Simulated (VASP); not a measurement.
Input:

```cif
data_B4N4
_chemical_formula_sum 'B4 N4'
_space_group_name_H-M_alt 'F-43m'
_space_group_IT_number 216
_space_group_name_Hall 'F -4 2 3'
_cell_length_a 3.60757
_cell_length_b 3.60757
_cell_length_c 3.60757
_cell_angle_alpha 90.000
_cell_angle_beta 90.000
_cell_angle_gamma 90.000
loop_
_atom_site_label
_atom_site_type_symbol
_atom_site_symmetry_multiplicity
_atom_site_Wyckoff_symbol
_atom_site_fract_x
_atom_site_fract_y
_atom_site_fract_z
_atom_site_occupancy
B1 B 4 a 0.00000 0.00000 0.00000 1
N1 N 4 d 0.75000 0.75000 0.75000 1
```
(The calculation used a cell of 2 atoms; values per cell refer to that cell.)

Level of theory: PBEsol GGA, VASP's PBE PAW potentials (set 64) (plane waves; VASP). Settings: 600 eV cut-off, 12×12×12 Γ-centred mesh, Gaussian smearing of 0.050 eV, potentials B N.

Each relaxation starts from this cell; other phases were not tried.

Problem. The cell is relaxed at 5 GPa. What happens?

Solution. The volume per atom goes from 5.87 to 5.79 Å³ (-1.3 %), and the cell becomes a = b = c = 3.5916 Å, α = β = γ = 90.00°, space group F-43m. The gap on the mesh goes from 4.28 to 4.30 eV.

Problem. The cell is relaxed at 10 GPa. What happens?

Solution. The volume per atom goes from 5.87 to 5.72 Å³ (-2.5 %), and the cell becomes a = b = c = 3.577 Å, α = β = γ = 90.00°, space group F-43m. The gap on the mesh goes from 4.28 to 4.31 eV.

Failed runs are left out, and for metals the shear rows, which the mesh's noise covers.

The compound is BN in the zinc blende structure.
